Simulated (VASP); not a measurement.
# LaScW2N6 (R3) in VASP: single point with PBE

Aim: the single point of LaScW2N6 with PBE.

All numbers are computed with VASP 6.6.1; they aren't measurements. Logs are shortened: lines on timing, memory, paths and dates and some standing lists are left out, and cuts for length are marked.

## Step 1: The cell of the first run

The structure is trigonal, space group R3 (No. 146). Conventional cell: a = 5.511 Å, b = 5.511 Å, c = 14.043 Å, α = 90.00°, β = 90.00°, γ = 120.00°. La (site symmetry 3) has 12 N at 2.47 to 3.12 Å and 8 W at 3.40 to 3.48 Å within 3.5 Å. Within 3.0 Å of Sc (site symmetry 3) lie 6 N at 2.26 Å. Within 2.5 Å of W (site symmetry 3) lie 6 N at 1.88 to 2.22 Å. Within 2.5 Å of W (site symmetry 3) lie 6 N at 1.87 to 2.23 Å. Within 2.5 Å of N (site symmetry 1) lie 2 W at 1.87 to 2.22 Å and 1 Sc at 2.26 Å and 1 La at 2.47 Å. Within 2.5 Å of N (site symmetry 1) lie 2 W at 1.88 to 2.23 Å and 1 Sc at 2.26 Å.

## Step 2: Single point, PBE

INCAR reads:

```
SYSTEM = LaScW2N6
PREC = Accurate ; ENCUT = 520
EDIFF = 1E-6 ; ISMEAR = 0
SIGMA = 0.01 ; LREAL = .FALSE.
LASPH = .TRUE. ; NELM = 60
ALGO = Normal ; ISIF = 2
LWAVE = .FALSE. ; LCHARG = .FALSE.
GGA = PE ; NBANDS = 51
```

KPOINTS reads:

```
regular mesh
0
G
  6 6 6
  0 0 0
```

POSCAR reads:

```
LaScW2N6
1.0
    5.6599365650      0.0000000000      0.0000000000
    2.9773190390      4.8135697000      0.0000000000
    2.9773190390      1.6592692600      4.5185483040
La Sc W N
1 1 2 6
Direct
    0.5358713739      0.5358713739      0.5358713739
    0.0084150342      0.0084150342      0.0084150342
    0.7824989322      0.7824989322      0.7824989322
    0.2883830743      0.2883830743      0.2883830743
    0.1109404377      0.5683191655      0.0004723203
    0.4489873998      0.0525726229      0.6669616191
    0.6669616191      0.4489873998      0.0525726229
    0.0525726229      0.6669616191      0.4489873998
    0.0004723203      0.1109404377      0.5683191655
    0.5683191655      0.0004723203      0.1109404377
```

Potentials or basis: VASP PAW PBE potentials, release 64 (La, Sc_sv, W_sv, N).

Started as:

```sh
$ cat potpaw_PBE.64/La/POTCAR potpaw_PBE.64/Sc_sv/POTCAR potpaw_PBE.64/W_sv/POTCAR potpaw_PBE.64/N/POTCAR > POTCAR
$ mpirun -np 1 vasp_std > vasp.out
```

OUTCAR:

```text
SYSTEM = LaScW2N6
   PREC = Accurate
   ENCUT = 520
   EDIFF = 1E-6
   ISMEAR = 0
   LREAL = .FALSE.
   LASPH = .TRUE.
   NELM = 60
   ISIF = 2
   GGA = PE

 ion  position               nearest neighbor table
   1  0.536  0.536  0.536-  10 2.47   5 2.47   9 2.47   7 2.68   6 2.68   8 2.68   4 3.40   4 3.40
                             4 3.40   3 3.41   3 3.41   3 3.41   3 3.46   4 3.48
   2  0.008  0.008  0.008-   8 2.26   6 2.26   7 2.26   9 2.26   5 2.26  10 2.26   3 3.17   4 3.27
                             4 3.27   4 3.27
   3  0.782  0.782  0.782-   8 1.88   7 1.88   6 1.88  10 2.22   9 2.22   5 2.22   2 3.17   1 3.41
                             1 3.41   1 3.41   1 3.46
   4  0.288  0.288  0.288-   5 1.87   9 1.87  10 1.87   6 2.23   8 2.23   7 2.23   2 3.27   2 3.27
                             2 3.27   1 3.40   1 3.40   1 3.40   1 3.48
   5  0.111  0.568  0.000-   4 1.87   3 2.22   2 2.26   1 2.47
   6  0.449  0.053  0.667-   3 1.88   4 2.23   2 2.26   1 2.68
   7  0.667  0.449  0.053-   3 1.88   4 2.23   2 2.26   1 2.68
   8  0.053  0.667  0.449-   3 1.88   4 2.23   2 2.26   1 2.68
   9  0.000  0.111  0.568-   4 1.87   3 2.22   2 2.26   1 2.47
  10  0.568  0.000  0.111-   4 1.87   3 2.22   2 2.26   1 2.47

  LATTYP: Found a trigonal (rhomboedric) cell.
 ALAT       =     5.6599365647
 COS(alpha) =     0.5260339944

  Lattice vectors:

 A1 = (   5.6599365650,   0.0000000000,   0.0000000000)
 A2 = (   2.9773190390,   4.8135697000,   0.0000000000)
 A3 = (   2.9773190390,   1.6592692600,   4.5185483040)

Analysis of symmetry for initial positions (statically):
=====================================================================
 Subroutine PRICEL returns:
 Original cell was already a primitive cell.

 Routine SETGRP: Setting up the symmetry group for a
 trigonal (rhombohedral) supercell.

 Subroutine GETGRP returns: Found  3 space group operations
 (whereof  3 operations were pure point group operations)
 out of a pool of 12 trial point group operations.

The static configuration has the point symmetry C_3 .

Analysis of symmetry for dynamics (positions and initial velocities):
=====================================================================
 Subroutine PRICEL returns:
 Original cell was already a primitive cell.

 Routine SETGRP: Setting up the symmetry group for a
 trigonal (rhombohedral) supercell.

 Subroutine GETGRP returns: Found  3 space group operations
 (whereof  3 operations were pure point group operations)
 out of a pool of 12 trial point group operations.

The dynamic configuration has the point symmetry C_3 .

 Subroutine INISYM returns: Found  3 space group operations
 (whereof  3 operations are pure point group operations),
 and found     1 'primitive' translations

----------------------------------------------------------------------------------------

                                     Primitive cell

  volume of cell :     123.1056

  direct lattice vectors                    reciprocal lattice vectors
     5.659936565  0.000000000  0.000000000     0.176680425 -0.109281474 -0.076287024
     2.977319039  4.813569700  0.000000000     0.000000000  0.207746031 -0.076287024
     2.977319039  1.659269260  4.518548304     0.000000000  0.000000000  0.221310017

  length of vectors
     5.659936565  5.659936565  5.659936564     0.221310017  0.221310017  0.221310017

  position of ions in fractional coordinates (direct lattice)
     0.535871374  0.535871374  0.535871374
     0.008415034  0.008415034  0.008415034
     0.782498932  0.782498932  0.782498932
     0.288383074  0.288383074  0.288383074
     0.110940438  0.568319166  0.000472320
     0.448987400  0.052572623  0.666961619
     0.666961619  0.448987400  0.052572623
     0.052572623  0.666961619  0.448987400
     0.000472320  0.110940438  0.568319166
     0.568319166  0.000472320  0.110940438

  ion indices of the primitive-cell ions
   primitive index   ion index
                 1           1
                 2           2
                 3           3
                 4           4
                 5           5
                 6           6
                 7           7
                 8           8
                 9           9
                10          10

----------------------------------------------------------------------------------------

 KPOINTS: regular mesh

Automatic generation of k-mesh.
 Grid dimensions read from file:
 generate k-points for:    6    6    6

 Generating k-lattice:

  Cartesian coordinates                     Fractional coordinates (reciprocal lattice)
     0.029446738 -0.018213579 -0.012714504     0.166666667  0.000000000  0.000000000
     0.000000000  0.034624338 -0.012714504     0.000000000  0.166666667  0.000000000
     0.000000000  0.000000000  0.036885003     0.000000000  0.000000000  0.166666667

  Length of vectors
     0.036885003  0.036885003  0.036885003

  Shift w.r.t. Gamma in fractional coordinates (k-lattice)
     0.000000000  0.000000000  0.000000000

 Subroutine IBZKPT returns following result:
 ===========================================

 Found     40 irreducible k-points:

 Following reciprocal coordinates:
            Coordinates               Weight
  0.000000  0.000000  0.000000      1.000000
  0.166667  0.000000  0.000000      6.000000
  0.333333  0.000000  0.000000      6.000000
  0.500000  0.000000  0.000000      3.000000
  0.166667  0.166667  0.000000      6.000000
  0.333333  0.166667  0.000000      6.000000
[... 16 lines left out ...]
  0.333333  0.333333  0.166667      6.000000
  0.500000  0.333333  0.166667      6.000000
 [... further k-points ...]
   k-points           NKPTS =     40   k-points in BZ     NKDIM =     40   number of bands    NBANDS=     51
   number of dos      NEDOS =    301   number of ions     NIONS =     10
   total plane-waves  NPLWV =  74088
   dimension x,y,z NGX =    42 NGY =   42 NGZ =   42
   dimension x,y,z NGXF=    84 NGYF=   84 NGZF=   84
   ions per type =               1   1   2   6
   NGX,Y,Z   is equivalent  to a cutoff of  12.34, 12.34, 12.34 a.u.
   NGXF,Y,Z  is equivalent  to a cutoff of  24.67, 24.67, 24.67 a.u.
 SYSTEM =  LaScW2N6
   PREC   = accura    normal or accurate (medium, high low for compatibility)
   ISTART =      0    job   : 0-new  1-cont  2-samecut
   ICHARG =      2    charge: 1-file 2-atom 10-const
   ISPIN  =      1    spin polarized calculation?
   LNONCOLLINEAR =      F non collinear calculations
   LSORBIT =      F    spin-orbit coupling
   LASPH  =      T    aspherical Exc in radial PAW
   ENCUT  =  520.0 eV  38.22 Ry    6.18 a.u.  10.52 10.52 10.52*2*pi/ulx,y,z
   NELM   =     60;   NELMIN=  2; NELMDL= -5     # of ELM steps
   EDIFF  = 0.1E-05   stopping-criterion for ELM
   LREAL  =      F    real-space projection
   EDIFFG = 0.1E-04   stopping-criterion for IOM
   NSW    =      0    number of steps for IOM
   IBRION =     -1    ionic relax: 0-MD 1-quasi-New 2-CG
   NFREE  =      0    steps in history (QN), initial steepest desc. (CG)
   ISIF   =      2    stress and relaxation
   ISYM   =      2    0-nonsym 1-usesym 2-fastsym
   POTIM  = 0.5000    time-step for ionic-motion
   TEBEG  =    0.0;   TEEND  =   0.0 temperature during run
   PSTRESS=    0.0 pullay stress
   NELECT =      80.0000    total number of electrons
   NUPDOWN=      -1.0000    fix difference up-down
   EMIN   =  10.00;   EMAX   =-10.00  energy-range for DOS
   EFERMI =   0.00;   METHOD = LEGACY
   ISMEAR =     0;   SIGMA  =   0.01  broadening in eV -4-tet -1-fermi 0-gaus
   EFERMI_NEDOS =   21; number of points for ismear=-14 and -15
   IALGO  =     38    algorithm
   IMIX   =      4    mixing-type and parameters
     AMIX     =   0.40;   BMIX     =  1.00
     AMIX_MAG =   1.60;   BMIX_MAG =  1.00
  volume/ion in A,a.u.               =      12.31        83.08
  Fermi-wavevector in a.u.,A,eV,Ry     =   1.418009  2.679648 27.357898  2.010749
  Thomas-Fermi vector in A             =   2.539179
   LORBIT       =      0    0 simple, 1 ext, 2 COOP (PROOUT), +10 PAW based schemes
   GGA     = PE    functional components
   LHFCALC =     F    Hartree Fock is set to
   AEXX    =    0.0000 exact exchange contribution
   IVDW    =     0    specifies the selected vdW correction
   LEPSILON=     F    determine dielectric tensor
   LRPA    =     F    only Hartree local field effects (RPA)
 non-spin polarized calculation
 Gauss-broadening in eV      SIGMA  =   0.01
  energy-cutoff  :      520.00
  volume of cell :      123.11
 maximum number of plane-waves:      3336
   NGX = 21   NGY = 21   NGZ = 21

 number of electron      79.9999996 magnetization

 Free energy of the ion-electron system (eV)
  ---------------------------------------------------
  ext. energy  EPLUGINS =         0.00000000
  ---------------------------------------------------
  free energy    TOTEN  =       -96.41474999 eV

  energy without entropy =      -96.41474999  energy(sigma->0) =      -96.41474999

 E-fermi :   7.2106     XC(G=0): -11.7960

 val. band max:        7.0950626339   @ k =   0.5000   0.5000   0.0000
 cond. band min:       8.6381327903   @ k =  -0.3333   0.3333  -0.0000
 fundamental gap:      1.5430701564
 Fermi energy:         7.2106112515

 k-point     1 :       0.0000    0.0000    0.0000
  band No.  band energies     occupation
      1     -67.1814      2.00000
      2     -67.1585      2.00000
      3     -41.5243      2.00000
      4     -31.4846      2.00000
      5     -31.4846      2.00000
      6     -31.4354      2.00000
[... 43 lines left out ...]
     50      11.5222      0.00000
     51      11.5750      0.00000

 k-point     2 :       0.1667    0.0000    0.0000
  band No.  band energies     occupation
      1     -67.1814      2.00000
      2     -67.1585      2.00000
      3     -41.5243      2.00000
      4     -31.4839      2.00000
      5     -31.4837      2.00000
      6     -31.4337      2.00000
[... 43 lines left out ...]
     50      11.4508      0.00000
     51      11.4994      0.00000

 k-point     3 :       0.3333    0.0000    0.0000
  band No.  band energies     occupation
      1     -67.1814      2.00000
      2     -67.1585      2.00000
      3     -41.5243      2.00000
      4     -31.4822      2.00000
      5     -31.4821      2.00000
      6     -31.4317      2.00000
[... 43 lines left out ...]
     50      11.3936      0.00000
     51      11.4465      0.00000
[... 1027 lines left out ...]
 k-point    23 :       0.3333    0.3333    0.1667
  band No.  band energies     occupation
      1     -67.1814      2.00000
      2     -67.1585      2.00000
      3     -41.5243      2.00000
      4     -31.4843      2.00000
      5     -31.4822      2.00000
      6     -31.4356      2.00000
[... 43 lines left out ...]
     50      11.4566      0.00000
     51      11.4893      0.00000

 k-point    24 :       0.5000    0.3333    0.1667
  band No.  band energies     occupation
      1     -67.1814      2.00000
      2     -67.1585      2.00000
      3     -41.5243      2.00000
      4     -31.4848      2.00000
      5     -31.4826      2.00000
      6     -31.4380      2.00000
[... 43 lines left out ...]
     50      11.4236      0.00000
     51      11.4692      0.00000

 [... further k-points ...]
[... 5 lines left out ...]
  --------------------------------------------------------------------------------------
  -------------------------------------------------------------------------------------
  Total        3.0071194      3.4940792      3.6065522     -0.3936449     -0.1531435     -0.2747947
  in kB       39.1366368     45.4742520     46.9380505     -5.1231544     -1.9931100     -3.5763600
  external PRESSURE =      43.8496464 kB  Pullay stress =       0.0000000 kB

 VOLUME and BASIS-vectors are now :
 -----------------------------------------------------------------------------
  energy-cutoff  :      520.00
  volume of cell :      123.11
      direct lattice vectors                 reciprocal lattice vectors
     5.659936565  0.000000000  0.000000000     0.176680425 -0.109281474 -0.076287024
     2.977319039  4.813569700  0.000000000     0.000000000  0.207746031 -0.076287024
     2.977319039  1.659269260  4.518548304     0.000000000  0.000000000  0.221310017

 POSITION                                       TOTAL-FORCE (eV/Angst)
 -----------------------------------------------------------------------------------
      6.22392      3.46861      2.42136        -0.033432     -0.018632     -0.013006
      0.09774      0.05447      0.03802         0.063509      0.035394      0.024708
      9.08839      5.06499      3.53576         0.440641      0.245571      0.171427
      3.34945      1.86666      1.30307         0.538943      0.300354      0.209671
      2.32139      2.73643      0.00213        -0.249680      0.128503     -0.331465
      4.68352      1.35973      3.01370        -0.294549      0.268708     -0.103344
      5.26826      2.24846      0.23755        -0.158672     -0.248197      0.287862
      3.62009      3.95546      2.02877         0.073583     -0.232084     -0.332213
      2.02505      1.47701      2.56798        -0.358290     -0.071969      0.234885
      3.54836      0.18635      0.50129        -0.022053     -0.407647     -0.148525
 -----------------------------------------------------------------------------------
    total drift:                                0.001849      0.001030      0.000719

  FREE ENERGIE OF THE ION-ELECTRON SYSTEM (eV)
  ---------------------------------------------------
  free  energy   TOTEN  =       -96.4147499924 eV

  energy  without entropy=      -96.4147499924  energy(sigma->0) =      -96.41474999
```

It took 6.7 min on 1 thread of Intel Xeon Platinum 8259CL at 2.50GHz (Skylake/Cascade Lake), shared host; peak memory 0.42 GiB.

What came out:

```yaml
Free_energy: -96.4147 eV
Pressure: 4.4 GPa
Largest_force: 0.652 eV/Å
Band_gap_on_the_k_mesh: 1.54 eV (least direct gap 1.77 eV)
```

Forces in eV/Å, atoms in the order of the input:
```
La  -0.033 -0.019 -0.013
Sc   0.064  0.035  0.025
W    0.441  0.246  0.171
W    0.539  0.300  0.210
N   -0.250  0.129 -0.331
N   -0.295  0.269 -0.103
N   -0.159 -0.248  0.288
N    0.074 -0.232 -0.332
N   -0.358 -0.072  0.235
N   -0.022 -0.408 -0.149
```

Levels at points of the mesh, in eV from the valence-band top:
```
           k point  band 37  band 38  band 39  band 40  band 41  band 42  band 43  band 44
(0.00, 0.00, 0.00)    -1.14    -0.44    -0.44    -0.43     1.93     1.93     2.51     3.14
(0.50, 0.00, 0.00)    -0.86    -0.74    -0.40    -0.17     1.60     1.90     2.62     2.78
(0.50, 0.50, 0.00)    -1.46    -0.90    -0.45     0.00     2.07     2.48     2.87     3.38
(0.50, 0.50, 0.50)    -0.75    -0.74    -0.74    -0.51     2.47     2.47     2.65     3.17
```

Caveat: the cell stands under pressure; spin-orbit coupling is left out, which moves the levels of the heavy elements. A k mesh can miss the band edges.
